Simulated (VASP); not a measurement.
Input:

```yaml
crystal:
  lattice:
    - [11.19381, 0.00000, 0.00000]
    - [0.00000, 3.82178, 0.00000]
    - [0.00000, 0.00000, 4.58357]
  atoms:
    - { symbol: Ge, position: [0.12881, 0.25000, 0.11553] }
    - { symbol: Ge, position: [0.87119, 0.75000, 0.88447] }
    - { symbol: Ge, position: [0.37119, 0.75000, 0.61553] }
    - { symbol: Ge, position: [0.62881, 0.25000, 0.38447] }
    - { symbol: Se, position: [0.85043, 0.25000, 0.51384] }
    - { symbol: Se, position: [0.14957, 0.75000, 0.48616] }
    - { symbol: Se, position: [0.64957, 0.75000, 0.01384] }
    - { symbol: Se, position: [0.35043, 0.25000, 0.98616] }
```

Computed with r2SCAN meta-GGA, VASP's PBE PAW potentials (set 64) (plane waves; VASP 6.6.1). Settings: 400 eV cut-off, 3×7×6 Γ-centred mesh, tetrahedra with Blöchl corrections, potentials Ge_d Se.

The cores are frozen, which limits the accuracy of field gradients.

### Question
Give the principal components of the electric field gradient (V/Å²) and the asymmetry η at each nucleus.

### Answer

| atom | Vxx | Vyy | Vzz | η |
|---|---|---|---|---|
| Ge1 | 42.1 | 30.8 | -73.0 | 0.15 |
| Ge2 | 42.1 | 30.8 | -73.0 | 0.15 |
| Ge3 | 42.1 | 30.8 | -73.0 | 0.15 |
| Ge4 | 42.1 | 30.8 | -73.0 | 0.15 |
| Se5 | 63.0 | 54.7 | -117.6 | 0.07 |
| Se6 | 63.0 | 54.7 | -117.6 | 0.07 |
| Se7 | 63.0 | 54.7 | -117.6 | 0.07 |
| Se8 | 63.0 | 54.7 | -117.6 | 0.07 |

The structure comes from a computed database's GeSe entry (Pnma); how it stands against other phases isn't given here. It was relaxed first.
